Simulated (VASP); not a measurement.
# NdTe (F-43m) in VASP: single point with PBE+U

Aim: the single point of NdTe with PBE+U.

Program: VASP 6.6.1. These are calculated values, not measurements. Logs are shortened: lines on timing, memory, paths and dates and some standing lists are left out, and cuts for length are marked.

## (1) The cell of the first run

The structure is cubic, space group F-43m (No. 216). The conventional cell has a = 6.890 Å, b = 6.890 Å, c = 6.890 Å, α = 90.00°, β = 90.00°, γ = 90.00°. Within 3.9 Å of Nd (site symmetry -43m) lie 4 Te at 2.98 Å. Te (site symmetry -43m) has 4 Nd at 2.98 Å within 3.9 Å.

## (2) Single point, PBE+U, collinear spin

INCAR

```
SYSTEM = NdTe
ALGO = Normal ; EDIFF = 1E-6
ENCUT = 600 ; GGA = PE
GGA_COMPAT = .False. ; ISIF = 2
ISMEAR = 0 ; ISPIN = 2
LASPH = .True. ; LCHARG = .False.
LDAU = .True. ; LDAUJ = 0 0
LDAUL = 3 -1 ; LDAUPRINT = 1
LDAUTYPE = 2 ; LDAUU = 4 0
LMAXMIX = 6 ; LORBIT = 11
LREAL = .False. ; LWAVE = .False.
MAGMOM = 4.09 -0.04 ; NBANDS = 21
NELM = 200 ; PREC = Accurate
SIGMA = 0.05
```

KPOINTS

```
k-points
0
Gamma
  5 5 5
  0 0 0
```

POSCAR

```
NdTe
1.0
    0.0000000000      3.4449896100      3.4449896100
    3.4449896100      0.0000000000      3.4449896100
    3.4449896100      3.4449896100      0.0000000000
Nd Te
1 1
Direct
    0.0000000000      0.0000000000      0.0000000000
    0.2500000000      0.2500000000      0.2500000000
```

Potentials or basis: VASP PAW PBE potentials, release 64 (Nd, Te).

The run is started by

```
> cat potpaw_PBE.64/Nd/POTCAR potpaw_PBE.64/Te/POTCAR > POTCAR
> mpirun -np 1 vasp_std > vasp.out
```

OUTCAR:

```text
SYSTEM = NdTe
   EDIFF = 1E-6
   ENCUT = 600
   GGA = PE
   ISIF = 2
   ISMEAR = 0
   ISPIN = 2
   LASPH = .True.
   LORBIT = 11
   LREAL = .False.
   NELM = 200
   PREC = Accurate

 ion  position               nearest neighbor table
   1  0.000  0.000  0.000-   2 2.98   2 2.98   2 2.98   2 2.98
   2  0.250  0.250  0.250-   1 2.98   1 2.98   1 2.98   1 2.98

  LATTYP: Found a face centered cubic cell.
 ALAT       =     6.8899792200

  Lattice vectors:

 A1 = (   0.0000000000,   3.4449896100,   3.4449896100)
 A2 = (   3.4449896100,   0.0000000000,   3.4449896100)
 A3 = (   3.4449896100,   3.4449896100,   0.0000000000)

Analysis of symmetry for initial positions (statically):
=====================================================================
 Subroutine PRICEL returns:
 Original cell was already a primitive cell.

 Routine SETGRP: Setting up the symmetry group for a
 face centered cubic supercell.

 Subroutine GETGRP returns: Found 24 space group operations
 (whereof 24 operations were pure point group operations)
 out of a pool of 48 trial point group operations.

The static configuration has the point symmetry T_d .

Analysis of symmetry for dynamics (positions and initial velocities):
=====================================================================
 Subroutine PRICEL returns:
 Original cell was already a primitive cell.

 Routine SETGRP: Setting up the symmetry group for a
 face centered cubic supercell.

 Subroutine GETGRP returns: Found 24 space group operations
 (whereof 24 operations were pure point group operations)
 out of a pool of 48 trial point group operations.

The dynamic configuration has the point symmetry T_d .

Analysis of structural, dynamic, and magnetic symmetry:
=====================================================================
 Subroutine PRICEL returns:
 Original cell was already a primitive cell.

 Routine SETGRP: Setting up the symmetry group for a
 face centered cubic supercell.

 Subroutine GETGRP returns: Found 24 space group operations
 (whereof 24 operations were pure point group operations)
 out of a pool of 48 trial point group operations.

The overall configuration has the point symmetry T_d .

 Subroutine INISYM returns: Found 24 space group operations
 (whereof 24 operations are pure point group operations),
 and found     1 'primitive' translations

----------------------------------------------------------------------------------------

                                     Primitive cell

  volume of cell :      81.7700

  direct lattice vectors                    reciprocal lattice vectors
     0.000000000  3.444989610  3.444989610    -0.145138319  0.145138319  0.145138319
     3.444989610  0.000000000  3.444989610     0.145138319 -0.145138319  0.145138319
     3.444989610  3.444989610  0.000000000     0.145138319  0.145138319 -0.145138319

  length of vectors
     4.871951029  4.871951029  4.871951029     0.251386942  0.251386942  0.251386942

[... 112 lines left out ...]

  0.3672 -0.0000 -0.4700  0.0000 -0.0000  0.0000  0.0000
 -0.0000  0.4093  0.0000  0.0000 -0.0000  0.0000  0.0000
 -0.4700  0.0000  0.6099  0.0000 -0.0000  0.0000 -0.0000
  0.0000  0.0000  0.0000  0.0032  0.0000 -0.0000 -0.0000
 -0.0000 -0.0000 -0.0000  0.0000  0.6099  0.0000  0.4700
  0.0000  0.0000  0.0000 -0.0000  0.0000  0.9740  0.0000
  0.0000  0.0000 -0.0000 -0.0000  0.4700  0.0000  0.3672

spin component  2

  0.0021 -0.0000  0.0003  0.0000 -0.0000 -0.0000 -0.0000
 -0.0000  0.0039 -0.0000  0.0000  0.0000 -0.0000  0.0000
  0.0003 -0.0000  0.0020 -0.0000 -0.0000  0.0000  0.0000
  0.0000  0.0000 -0.0000  0.0023 -0.0000  0.0000 -0.0000
 -0.0000  0.0000 -0.0000 -0.0000  0.0020  0.0000 -0.0003
 -0.0000 -0.0000  0.0000  0.0000  0.0000  0.0018 -0.0000
 -0.0000  0.0000  0.0000 -0.0000 -0.0003 -0.0000  0.0021

 occupancies and eigenvectors

  o =  0.0018  v =  0.0000  0.0000  0.0000  0.0000  0.0000  0.0000  0.0000 -0.6124 -0.0000  0.7906  0.0000  0.0001 -0.0002  0.0001      0.0000  0.0000  0.0000  0.0000  0.0000  0.0000  0.0000  0.0000  0.0000  0.0000  0.0000  0.0000  0.0000  0.0000
  o =  0.0018  v =  0.0000  0.0000  0.0000  0.0000  0.0000  0.0000  0.0000  0.0001 -0.0000 -0.0001  0.0000  0.7906 -0.0011  0.6124      0.0000  0.0000  0.0000  0.0000  0.0000  0.0000  0.0000  0.0000  0.0000  0.0000  0.0000  0.0000  0.0000  0.0000
  o =  0.0018  v =  0.0000  0.0000  0.0000  0.0000  0.0000  0.0000  0.0000  0.0001 -0.0000 -0.0002  0.0000 -0.0009 -1.0000 -0.0007      0.0000  0.0000  0.0000  0.0000  0.0000  0.0000  0.0000  0.0000  0.0000  0.0000  0.0000  0.0000  0.0000  0.0000
  o =  0.0023  v =  0.0000  0.0000  0.0000  0.0000  0.0000  0.0000  0.0000  0.0011 -0.0000  0.0009  0.0007  0.6124 -0.0000 -0.7906      0.0000  0.0000  0.0000  0.0000  0.0000  0.0000  0.0000  0.0000  0.0000  0.0000  0.0000  0.0000  0.0000  0.0000
  o =  0.0023  v =  0.0000  0.0000  0.0000  0.0000  0.0000  0.0000  0.0000  0.7906  0.0000  0.6124  0.0000 -0.0009  0.0000  0.0011      0.0000  0.0000  0.0000  0.0000  0.0000  0.0000  0.0000  0.0000  0.0000  0.0000  0.0000  0.0000  0.0000  0.0000
  o =  0.0023  v =  0.0000  0.0000  0.0000  0.0000  0.0000  0.0000  0.0000  0.0000  0.0000  0.0000 -1.0000  0.0004 -0.0000 -0.0006      0.0000  0.0000  0.0000  0.0000  0.0000  0.0000  0.0000  0.0000  0.0000  0.0000  0.0000  0.0000  0.0000  0.0000
  o =  0.0032  v = -0.0024  0.0000 -0.0018 -0.7916  0.3742  0.0000 -0.4831  0.0000  0.0000  0.0000  0.0000  0.0000  0.0000  0.0000      0.0000  0.0000  0.0000  0.0000  0.0000  0.0000  0.0000  0.0000  0.0000  0.0000  0.0000  0.0000  0.0000  0.0000
  o =  0.0032  v = -0.7906 -0.0000 -0.6124  0.0056  0.0015  0.0000 -0.0019  0.0000  0.0000  0.0000  0.0000  0.0000  0.0000  0.0000      0.0000  0.0000  0.0000  0.0000  0.0000  0.0000  0.0000  0.0000  0.0000  0.0000  0.0000  0.0000  0.0000  0.0000
  o =  0.0032  v =  0.0042  0.0000  0.0033  0.6111  0.4847 -0.0000 -0.6258  0.0000  0.0000  0.0000  0.0000  0.0000  0.0000  0.0000      0.0000  0.0000  0.0000  0.0000  0.0000  0.0000  0.0000  0.0000  0.0000  0.0000  0.0000  0.0000  0.0000  0.0000
  o =  0.0039  v =  0.0000  0.0000  0.0000  0.0000  0.0000  0.0000  0.0000  0.0000 -1.0000  0.0000 -0.0000 -0.0000  0.0000  0.0000      0.0000  0.0000  0.0000  0.0000  0.0000  0.0000  0.0000  0.0000  0.0000  0.0000  0.0000  0.0000  0.0000  0.0000
  o =  0.4093  v = -0.0000  1.0000  0.0000 -0.0000 -0.0000 -0.0000 -0.0000  0.0000  0.0000  0.0000  0.0000  0.0000  0.0000  0.0000      0.0000  0.0000  0.0000  0.0000  0.0000  0.0000  0.0000  0.0000  0.0000  0.0000  0.0000  0.0000  0.0000  0.0000
  o =  0.9740  v =  0.0000  0.0000  0.0000  0.0000  0.0731  0.9957  0.0566  0.0000  0.0000  0.0000  0.0000  0.0000  0.0000  0.0000      0.0000  0.0000  0.0000  0.0000  0.0000  0.0000  0.0000  0.0000  0.0000  0.0000  0.0000  0.0000  0.0000  0.0000
  o =  0.9740  v =  0.6124  0.0000 -0.7906 -0.0000 -0.0000 -0.0000  0.0000  0.0000  0.0000  0.0000  0.0000  0.0000  0.0000  0.0000      0.0000  0.0000  0.0000  0.0000  0.0000  0.0000  0.0000  0.0000  0.0000  0.0000  0.0000  0.0000  0.0000  0.0000
  o =  0.9740  v =  0.0000  0.0000  0.0000  0.0000  0.7872 -0.0925  0.6097  0.0000  0.0000  0.0000  0.0000  0.0000  0.0000  0.0000      0.0000  0.0000  0.0000  0.0000  0.0000  0.0000  0.0000  0.0000  0.0000  0.0000  0.0000  0.0000  0.0000  0.0000

 number of electron      20.0000003 magnetization       4.0002853

 Free energy of the ion-electron system (eV)
  ---------------------------------------------------
  ext. energy  EPLUGINS =         0.00000000
  ---------------------------------------------------
  free energy    TOTEN  =       -10.88441248 eV

  energy without entropy =      -10.88331168  energy(sigma->0) =      -10.88386208

 E-fermi :   4.6335     XC(G=0):  -8.3812

 val. band max:        4.5886179794   @ k =   0.4000   0.0000   0.0000
 cond. band min:       4.6644654517   @ k =   0.4000   0.4000   0.0000
 fundamental gap:      0.0758474723
 Fermi energy:         4.6334951408

 spin component 1

 k-point     1 :       0.0000    0.0000    0.0000
  band No.  band energies     occupation
      1     -33.5441      1.00000
      2     -14.8404      1.00000
      3     -14.8403      1.00000
      4     -14.8403      1.00000
      5      -7.4080      1.00000
      6       0.9297      1.00000
[... 229 lines left out ...]
     20       7.9946      0.00000
     21       9.5989      0.00000
 Fermi energy:         4.6334951408

 spin component 2

 k-point     1 :       0.0000    0.0000    0.0000
  band No.  band energies     occupation
      1     -31.9193      1.00000
      2     -13.5943      1.00000
      3     -13.5943      1.00000
      4     -13.5943      1.00000
      5      -7.3694      1.00000
      6       1.1506      1.00000
[... 229 lines left out ...]
     20       8.8787      0.00000
     21      10.2457      0.00000

------------------------ aborting loop because EDIFF is reached ----------------------------------------

  FORCE on cell =-STRESS in cart. coord.  units (eV):
  Direction    XX          YY          ZZ          XY          YZ          ZX
  --------------------------------------------------------------------------------------
  -------------------------------------------------------------------------------------
  Total        2.9753308      2.9753308      2.9753308      0.0000000      0.0000000      0.0000000
  in kB       58.2977898     58.2977898     58.2977898      0.0000000      0.0000000      0.0000000
  external PRESSURE =      58.2977898 kB  Pullay stress =       0.0000000 kB

 VOLUME and BASIS-vectors are now :
 -----------------------------------------------------------------------------
  energy-cutoff  :      600.00
  volume of cell :       81.77
      direct lattice vectors                 reciprocal lattice vectors
     0.000000000  3.444989610  3.444989610    -0.145138319  0.145138319  0.145138319
     3.444989610  0.000000000  3.444989610     0.145138319 -0.145138319  0.145138319
     3.444989610  3.444989610  0.000000000     0.145138319  0.145138319 -0.145138319

 POSITION                                       TOTAL-FORCE (eV/Angst)
 -----------------------------------------------------------------------------------
      0.00000      0.00000      0.00000         0.000000      0.000000      0.000000
      1.72249      1.72249      1.72249        -0.000000     -0.000000     -0.000000
 -----------------------------------------------------------------------------------
    total drift:                                0.000000      0.000000      0.000000

  FREE ENERGIE OF THE ION-ELECTRON SYSTEM (eV)
  ---------------------------------------------------
  free  energy   TOTEN  =       -10.8844124807 eV

  energy  without entropy=      -10.8833116822  energy(sigma->0) =      -10.88386208

 total charge

# of ion       s       p       d       f       tot
--------------------------------------------------
    1        1.991   5.453   0.471   3.351  11.266
    2        1.348   2.206   0.020   0.000   3.574
--------------------------------------------------
tot          3.339   7.659   0.491   3.351  14.840

 magnetization (x)

# of ion       s       p       d       f       tot
--------------------------------------------------
    1       -0.012  -0.111   0.146   3.319   3.343
    2       -0.004  -0.042   0.015   0.000  -0.031
--------------------------------------------------
tot         -0.016  -0.152   0.161   3.319   3.312
```

It took 5.2 min on 1 thread of Intel Xeon (Emerald Rapids), shared host; peak memory 0.32 GiB.

What came out:

```yaml
Free_energy: -10.8844 eV
Pressure: 5.8 GPa
Band_gap_on_the_k_mesh: 0.08 eV (least direct gap 0.30 eV)
Net_moment: 4.00 μB per cell
Site_moments: Nd +3.34; Te -0.03 μB
Valence_electrons_inside_the_program's_atomic_spheres: Nd 11.27; Te 3.57
```

Eigenvalues of the final occupation matrices:
```csv
site,spin,trace,eigenvalues
site 1 f,1,3.34,0.00 0.00 0.00 0.41 0.97 0.97 0.97
site 1 f,2,0.02,0.00 0.00 0.00 0.00 0.00 0.00 0.00
```

Caveat: the magnetic or orbital state may not be the lowest; the cell stands under pressure; spin-orbit coupling is left out, which moves the levels of the heavy elements; an odd mesh through Γ misses points on the zone boundary, where band edges can lie.
